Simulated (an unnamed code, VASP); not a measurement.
**AlN: VASP beside the unnamed code**

One calculation is typed for both programs; each brings its own data sets and cutoff. How far apart do they land? The cell is generated by rule, not measured, and may not be a known phase. The cell is taken from a series of runs on this material, whose earlier steps may have relaxed or scaled it; both programs get it as it stands.

Program: the unnamed code. Level of theory: plane waves, with VASP 6.6.1 beside it; zone-centre phonons at LDA. Results are calculated unless marked as measured.

The structure was built from a prototype and need not be the compound's stable phase.

### 1. Starting point

It takes space group Cmme (No. 67, orthorhombic). The conventional cell has a = 5.137 Å, b = 10.447 Å, c = 3.513 Å, α = 90.00°, β = 90.00°, γ = 90.00°. Al has 4 N at 1.87 Å nearest. Nearest to Al lie 4 N at 1.90 Å. N has 4 Al at 1.87 to 1.90 Å nearest. Farther neighbours and most contacts between anions are not listed.

Structure file:

```xyz
8
Lattice="2.5685 -5.2236 0.0000 2.5685 5.2236 0.0000 0.0000 0.0000 3.5133" Properties=species:S:1:pos:R:3 pbc="T T T"
Al    1.2842    0.0000    0.0000
Al    3.8527    0.0000    0.0000
Al    1.2842   -2.6118    0.0000
Al    1.2842    2.6118    0.0000
N     2.5685   -3.9352    3.0641
N     2.5685    1.2885    0.4492
N     2.5685    3.9352    0.4492
N     2.5685   -1.2885    3.0641
```

### 2. VASP: zone-centre phonons, LDA

Second derivatives magnify differences that forces hide, and they need a tight electronic threshold.

Lines of VASP's logs that name or quote its potential files are left out.

The input, INCAR:

```
SYSTEM = AlN
PREC = Accurate
ENCUT = 600
EDIFF = 1E-08
NELM = 120
ISMEAR = 0
SIGMA = 0.01
LREAL = .FALSE.
ALGO = Normal
GGA = CA
NBANDS = 24
LORBIT = 11
LWAVE = .FALSE.
LCHARG = .FALSE.
ISIF = 2
IBRION = 8
LEPSILON = .TRUE.
LASPH = .TRUE.
GGA_COMPAT = .FALSE.
EFERMI = MIDGAP
KPAR = 2
```

The input, POSCAR:

```
AlN
1.0
    2.5684749261     -5.2236370045      0.0000000000
    2.5684749261      5.2236370045      0.0000000000
    0.0000000000      0.0000000000      3.5132538904
Al N
4 4
Direct
    0.2500000000      0.2500000000      0.0000000000
    0.7500000000      0.7500000000      0.0000000000
    0.5000000000      0.0000000000      0.0000000000
    0.0000000000      0.5000000000      0.0000000000
    0.8766704672      0.1233295328      0.8721519388
    0.3766704672      0.6233295328      0.1278480612
    0.1233295328      0.8766704672      0.1278480612
    0.6233295328      0.3766704672      0.8721519388
```

The input, KPOINTS:

```
Automatic mesh
0
Gamma
6 6 8
0 0 0
```

The projector-augmented-wave data sets are Al and N (LDA family, release 64).

Launch:

```console
$ mpirun -np 2 vasp_std
```

Numbers of over 12 decimals in the logs are rounded to 6 here.

What it wrote:

```text
[banner, memory and clock lines left out]
running    2 mpi-ranks, on    1 nodes
 distrk:  each k-point on    1 cores,    2 groups
 distr:  one band on    1 cores,    1 groups

 POSCAR found type information on POSCAR AlN
 POSCAR found :  2 types and       8 ions
 LDA part: xc-table for (Slater(with rela. corr.)+CA(PZ))
 , standard interpolation
 POSCAR, INCAR and KPOINTS ok, starting setup
 FFT: planning ... GRIDC
 FFT: planning ... GRID_SOFT
 FFT: planning ... GRID
 WAVECAR not read
 entering main loop
       N       E                     dE             d eps       ncg     rms          rms(c)
DAV:   1     0.131192351210E+03    0.13119E+03   -0.15845E+04  3120   0.132E+03
DAV:   2    -0.603286547522E+02   -0.19152E+03   -0.17710E+03  4432   0.238E+02
DAV:   3    -0.724060312322E+02   -0.12077E+02   -0.11988E+02  4104   0.643E+01
DAV:   4    -0.725385681914E+02   -0.13254E+00   -0.13250E+00  3632   0.770E+00
DAV:   5    -0.725407343111E+02   -0.21661E-02   -0.21655E-02  4120   0.964E-01    0.183E+01
DAV:   6    -0.603339413287E+02    0.12207E+02   -0.42247E+01  3376   0.342E+01    0.658E+00
DAV:   7    -0.599675747380E+02    0.36637E+00   -0.10276E+00  3968   0.589E+00    0.403E+00
DAV:   8    -0.597442138023E+02    0.22336E+00   -0.32152E-01  3696   0.378E+00    0.399E-01
DAV:   9    -0.597427112095E+02    0.15026E-02   -0.26847E-02  3928   0.956E-01    0.355E-01
DAV:  10    -0.597425312762E+02    0.17993E-03   -0.18075E-03  3832   0.290E-01    0.120E-01
DAV:  11    -0.597425432653E+02   -0.11989E-04   -0.59710E-04  3840   0.151E-01    0.408E-02
DAV:  12    -0.597425425759E+02    0.68944E-06   -0.40182E-05  3992   0.397E-02    0.211E-02
DAV:  13    -0.597425396256E+02    0.29502E-05   -0.13149E-05  3832   0.214E-02    0.260E-03
DAV:  14    -0.597425396837E+02   -0.58025E-07   -0.47026E-07  3824   0.426E-03    0.991E-04
DAV:  15    -0.597425396854E+02   -0.17160E-08   -0.26781E-08  3568   0.958E-04
   1 F= -.59742540E+02 E0= -.59742540E+02  d E =0.000000E+00
 Linear response reoptimize wavefunctions to high precision
DAV:   1    -0.597425396839E+02    0.14570E-08   -0.35303E-09  2688   0.438E-04
DAV:   2    -0.597425396840E+02   -0.50250E-10   -0.58561E-10  2408   0.159E-04
 Linear response G [H, r] |phi>, progress :
  Direction:   1
       N       E                     dE             d eps       ncg     rms
RMM:   1    -0.129986277027E+03   -0.12999E+03    0.46505E+01  7309   0.770E+01
RMM:   2    -0.116153017888E+03    0.13833E+02   -0.87285E+00  5131   0.166E+01
RMM:   3    -0.116215002197E+03   -0.61984E-01   -0.12262E-01  5296   0.187E+00
RMM:   4    -0.116217682233E+03   -0.26800E-02   -0.26802E-03  5518   0.296E-01
RMM:   5    -0.116217785625E+03   -0.10339E-03   -0.63059E-05  5501   0.550E-02
RMM:   6    -0.116217796745E+03   -0.11120E-04    0.19852E-06  5673   0.114E-02
RMM:   7    -0.116217797922E+03   -0.11774E-05   -0.15948E-06  5653   0.331E-03
RMM:   8    -0.116217798131E+03   -0.20875E-06   -0.51540E-07  5445   0.173E-03
RMM:   9    -0.116217798160E+03   -0.29808E-07    0.21021E-05  4593   0.145E-03
RMM:  10    -0.116217798114E+03    0.46273E-07    0.10971E-04  3892   0.140E-03
RMM:  11    -0.116217798225E+03   -0.11049E-06    0.18535E-05  3638   0.139E-03
RMM:  12    -0.116217798315E+03   -0.90692E-07   -0.15672E-06  3586   0.138E-03
 Linear response G [H, r] |phi>, progress :
  Direction:   2
       N       E                     dE             d eps       ncg     rms
RMM:   1    -0.134244037162E+03   -0.13424E+03    0.27675E+01  7516   0.773E+01
RMM:   2    -0.116227736941E+03    0.18016E+02   -0.93722E+00  5120   0.173E+01
RMM:   3    -0.116322408061E+03   -0.94671E-01   -0.13999E-01  5304   0.197E+00
RMM:   4    -0.116326725161E+03   -0.43171E-02   -0.11998E-02  5444   0.301E-01
RMM:   5    -0.116326145951E+03    0.57921E-03   -0.26390E-03  5479   0.561E-02
RMM:   6    -0.116325977675E+03    0.16828E-03   -0.78074E-04  5601   0.113E-02
RMM:   7    -0.116325914030E+03    0.63645E-04   -0.13389E-04  5638   0.315E-03
RMM:   8    -0.116325896737E+03    0.17293E-04    0.33933E-05  5443   0.156E-03
RMM:   9    -0.116325890957E+03    0.57798E-05    0.12374E-04  4686   0.128E-03
RMM:  10    -0.116325889779E+03    0.11783E-05    0.23120E-04  3887   0.124E-03
RMM:  11    -0.116325890521E+03   -0.74214E-06    0.99379E-05  3669   0.122E-03
RMM:  12    -0.116325892785E+03   -0.22636E-05    0.10312E-04  3622   0.121E-03
 Linear response G [H, r] |phi>, progress :
  Direction:   3
       N       E                     dE             d eps       ncg     rms
RMM:   1    -0.115703278359E+03   -0.11570E+03    0.20884E+02  6902   0.858E+01
RMM:   2    -0.116145285310E+03   -0.44201E+00   -0.72227E+00  4980   0.152E+01
RMM:   3    -0.116235397506E+03   -0.90112E-01   -0.11421E-01  5219   0.175E+00
RMM:   4    -0.116237820991E+03   -0.24235E-02   -0.36775E-03  5465   0.286E-01
RMM:   5    -0.116237905584E+03   -0.84593E-04   -0.17687E-04  5550   0.540E-02
[...]
first order change of Fermi-energy   0.25251E-05
 force on displaced ion       1 direction 2 :  -0.000 -28.938   0.000
 Born effective charge ion    1 direction 2 :   0.000   3.204   0.000
 Linear response progress:
  Degree of freedom:   3/  9
       N       E                     dE             d eps       ncg     rms          rms(c)
RMM:   1    -0.730542616387E-02   -0.73054E-02   -0.47057E-03 12338   0.607E-01
[...]
RMM:   5    -0.108211732826E-01    0.11000E-05   -0.40361E-05  7576   0.275E-02    0.703E-03
RMM:   6    -0.108152602579E-01    0.59130E-05   -0.62000E-06  7579   0.108E-02    0.182E-03
RMM:   7    -0.108139799947E-01    0.12803E-05    0.41408E-07  7510   0.288E-03    0.836E-04
RMM:   8    -0.108142731194E-01   -0.29312E-06   -0.35549E-08  7497   0.147E-03    0.277E-04
RMM:   9    -0.108142631365E-01    0.99829E-08    0.99093E-08  7605   0.407E-04    0.444E-05
 first order change of Fermi-energy   0.83947E-06
 force on displaced ion       3 direction 2 :  -0.000 -26.321   0.000
 Born effective charge ion    3 direction 2 :   0.000   3.184   0.000
 Linear response progress:
  Degree of freedom:   6/  9
       N       E                     dE             d eps       ncg     rms          rms(c)
RMM:   1    -0.687020513670E-02   -0.68702E-02   -0.31952E-03 10785   0.585E-01
RMM:   2    -0.545284254540E-02    0.14174E-02   -0.67634E-04  6824   0.155E-01    0.729E-02
RMM:   3    -0.528135430184E-02    0.17149E-03   -0.25078E-04  7081   0.717E-02    0.386E-02
RMM:   4    -0.521120435354E-02    0.70150E-04   -0.13803E-05  7238   0.190E-02    0.224E-02
RMM:   5    -0.513862688279E-02    0.72577E-04   -0.72583E-06  7092   0.143E-02    0.297E-03
RMM:   6    -0.512456906493E-02    0.14058E-04   -0.86107E-07  7359   0.425E-03    0.102E-03
RMM:   7    -0.512286082705E-02    0.17082E-05   -0.38411E-08  7420   0.132E-03    0.298E-04
RMM:   8    -0.512238777446E-02    0.47305E-06    0.89256E-10  7595   0.282E-04    0.627E-05
RMM:   9    -0.512244608279E-02   -0.58308E-07   -0.18381E-09  7709   0.793E-05    0.184E-05
RMM:  10    -0.512247175171E-02   -0.25669E-07   -0.90318E-10  7804   0.250E-05    0.342E-06
RMM:  11    -0.512247507804E-02   -0.33263E-08    0.40341E-09  7714   0.914E-06    0.121E-06
 first order change of Fermi-energy   0.58264E-04
 force on displaced ion       3 direction 3 :   3.092   0.000  -3.540
 Born effective charge ion    3 direction 3 :  -0.341   0.000   1.695
 Linear response progress:
  Degree of freedom:   7/  9
       N       E                     dE             d eps       ncg     rms          rms(c)
RMM:   1    -0.248626915320E+00   -0.24863E+00    0.22387E-01 13655   0.274E+00
RMM:   2    -0.245025434385E+00    0.36015E-02   -0.83765E-03 11324   0.454E-01    0.206E-01
RMM:   3    -0.245123816200E+00   -0.98382E-04   -0.30208E-03 11463   0.237E-01    0.954E-02
RMM:   4    -0.246478537829E+00   -0.13547E-02   -0.15814E-03 12060   0.158E-01    0.236E-02
RMM:   5    -0.246578649758E+00   -0.10011E-03   -0.60249E-05 12087   0.349E-02    0.485E-03
RMM:   6    -0.246643575967E+00   -0.64926E-04   -0.60687E-06 12660   0.966E-03    0.215E-03
RMM:   7    -0.246635770629E+00    0.78053E-05   -0.19841E-07 12766   0.236E-03    0.434E-04
RMM:   8    -0.246637731265E+00   -0.19606E-05   -0.15776E-08 12678   0.560E-04    0.186E-04
RMM:   9    -0.246636043628E+00    0.16876E-05   -0.26149E-09 12914   0.183E-04    0.413E-05
RMM:  10    -0.246635949016E+00    0.94612E-07   -0.37357E-09 13134   0.548E-05    0.148E-05
RMM:  11    -0.246635908951E+00    0.40065E-07   -0.98547E-09 13249   0.328E-05    0.227E-06
RMM:  12    -0.246635901323E+00    0.76278E-08   -0.16837E-08 12568   0.273E-05    0.723E-07
 first order change of Fermi-energy  -0.21575E-04
 force on displaced ion       5 direction 1 : -23.790   0.001  -0.000
 Born effective charge ion    5 direction 1 :  -3.067   0.000  -0.000
 Linear response progress:
  Degree of freedom:   8/  9
       N       E                     dE             d eps       ncg     rms          rms(c)
RMM:   1    -0.250234029568E+00   -0.25023E+00    0.22264E-01  8225   0.275E+00
RMM:   2    -0.246468062257E+00    0.37660E-02   -0.91312E-03  6839   0.469E-01    0.210E-01
RMM:   3    -0.246452537730E+00    0.15525E-04   -0.35835E-03  6979   0.250E-01    0.961E-02
RMM:   4    -0.247584648347E+00   -0.11321E-02   -0.11907E-03  7020   0.144E-01    0.278E-02
RMM:   5    -0.247827490857E+00   -0.24284E-03   -0.53987E-05  7417   0.314E-02    0.131E-02
RMM:   6    -0.247879993956E+00   -0.52503E-04   -0.72873E-06  7445   0.112E-02    0.342E-03
RMM:   7    -0.247912656278E+00   -0.32662E-04   -0.40022E-07  7550   0.373E-03    0.982E-04
RMM:   8    -0.247901443739E+00    0.11213E-04   -0.34977E-08  7123   0.124E-03    0.308E-04
RMM:   9    -0.247899520736E+00    0.19230E-05   -0.41201E-08  7672   0.351E-04    0.130E-04
RMM:  10    -0.247900373848E+00   -0.85311E-06   -0.34692E-10  7758   0.147E-04    0.217E-05
RMM:  11    -0.247900215722E+00    0.15813E-06   -0.15555E-08  7772   0.618E-05    0.129E-05
RMM:  12    -0.247900291978E+00   -0.76256E-07   -0.23728E-08  7895   0.422E-05    0.227E-06
RMM:  13    -0.247900285627E+00    0.63512E-08   -0.16302E-08  7898   0.336E-05    0.110E-06
 first order change of Fermi-energy   0.14461E+00
 force on displaced ion       5 direction 2 :   0.000 -26.609   1.759
 Born effective charge ion    5 direction 2 :   0.000  -3.194   0.038
 Linear response progress:
  Degree of freedom:   9/  9
       N       E                     dE             d eps       ncg     rms          rms(c)
RMM:   1    -0.235962635794E+00   -0.23596E+00    0.99807E-02  8160   0.261E+00
RMM:   2    -0.231892381808E+00    0.40703E-02   -0.60388E-03  6673   0.401E-01    0.159E-01
RMM:   3    -0.232568603168E+00   -0.67622E-03   -0.14825E-03  6808   0.181E-01    0.733E-02
RMM:   4    -0.233621624215E+00   -0.10530E-02   -0.49338E-04  6476   0.107E-01    0.208E-02
RMM:   5    -0.233887654139E+00   -0.26603E-03   -0.59964E-05  7469   0.322E-02    0.104E-02
RMM:   6    -0.233846775117E+00    0.40879E-04   -0.24522E-06  7156   0.814E-03    0.254E-03
RMM:   7    -0.233867010531E+00   -0.20235E-04   -0.26576E-07  7615   0.236E-03    0.679E-04
RMM:   8    -0.233867652635E+00   -0.64210E-06   -0.32150E-08  7598   0.445E-04    0.332E-04
RMM:   9    -0.233866451788E+00    0.12008E-05   -0.20445E-08  7577   0.277E-04    0.570E-05
RMM:  10    -0.233867058930E+00   -0.60714E-06   -0.81671E-09  7797   0.103E-04    0.256E-05
RMM:  11    -0.233866865847E+00    0.19308E-06   -0.28051E-09  7788   0.527E-05    0.641E-06
RMM:  12    -0.233866911976E+00   -0.46129E-07   -0.82347E-09  8085   0.340E-05    0.202E-06
RMM:  13    -0.233866911232E+00    0.74395E-09    0.19624E-09  7513   0.302E-05    0.448E-07
 first order change of Fermi-energy  -0.19288E+00
 force on displaced ion       5 direction 3 :  -0.000   1.758  -4.663
 Born effective charge ion    5 direction 3 :   0.000   0.008  -1.676
 Born effective charges drift removed
 Linear response finished
```

(Part 1 of 3 ends here.)

[Lines on the potential files, build, host, timing and source positions are cut from VASP's logs without a mark.]

[Logs are printed without paths, hosts, clocks, repeated set-up lines and the standing remarks that a program may print on its own settings, such as how far it seeks lower states.]

[Hosts, paths, dates, database ids (printed as entryN), source tags and the programs' standing remarks are cut or masked in the printed files.]
